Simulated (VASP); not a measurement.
GaN (relaxed from the wurtzite structure, space group P6_3mc) is relaxed at rising pressure, each step from the one before. Symmetry mostly holds the structure type, and other phases were not tried. The k-mesh is the same at every pressure.

Consider the following.

```cif
data_Ga2N2
_chemical_formula_sum 'Ga2 N2'
_space_group_name_H-M_alt 'P 1'
_space_group_IT_number 1
_cell_length_a 3.17969
_cell_length_b 3.17969
_cell_length_c 5.18531
_cell_angle_alpha 90.000
_cell_angle_beta 90.000
_cell_angle_gamma 120.000
loop_
_space_group_symop_operation_xyz
  'x, y, z'
loop_
_atom_site_label
_atom_site_type_symbol
_atom_site_fract_x
_atom_site_fract_y
_atom_site_fract_z
_atom_site_occupancy
Ga1 Ga 0.33333 0.66667 0.99936 1
Ga2 Ga 0.66667 0.33333 0.49936 1
N1 N 0.33333 0.66667 0.37564 1
N2 N 0.66667 0.33333 0.87564 1
```

Level of theory: PBEsol GGA, VASP's PBE PAW potentials (set 64) (plane waves; VASP 6.6.1). Numerical set-up: 620 eV cut-off, 8×8×5 Γ-centred mesh, Gaussian smearing of 0.050 eV, potentials Ga_d N.

```json
[
 {"P (GPa)": "0", "V (Å³/atom)": "11.35", "H − H(0) (eV/atom)": "0.000", "space group": "P6_3mc", "k-mesh": "8×8×5"},
 {"P (GPa)": "5", "V (Å³/atom)": "11.07", "H − H(0) (eV/atom)": "0.350", "space group": "P6_3mc", "k-mesh": "8×8×5"},
 {"P (GPa)": "10", "V (Å³/atom)": "10.82", "H − H(0) (eV/atom)": "0.692", "space group": "P6_3mc", "k-mesh": "8×8×5"},
 {"P (GPa)": "20", "V (Å³/atom)": "10.40", "H − H(0) (eV/atom)": "1.354", "space group": "P6_3mc", "k-mesh": "8×8×5"},
 {"P (GPa)": "30", "V (Å³/atom)": "10.05", "H − H(0) (eV/atom)": "1.993", "space group": "P6_3mc", "k-mesh": "8×8×5"},
 {"P (GPa)": "45", "V (Å³/atom)": "9.61", "H − H(0) (eV/atom)": "2.913", "space group": "P6_3mc", "k-mesh": "8×8×5"}
]
```

Pressures at which the relaxation failed are left out.

The structure was generated: GaN was put into the wurtzite type (P6_3mc), which is its stable phase at ambient conditions.
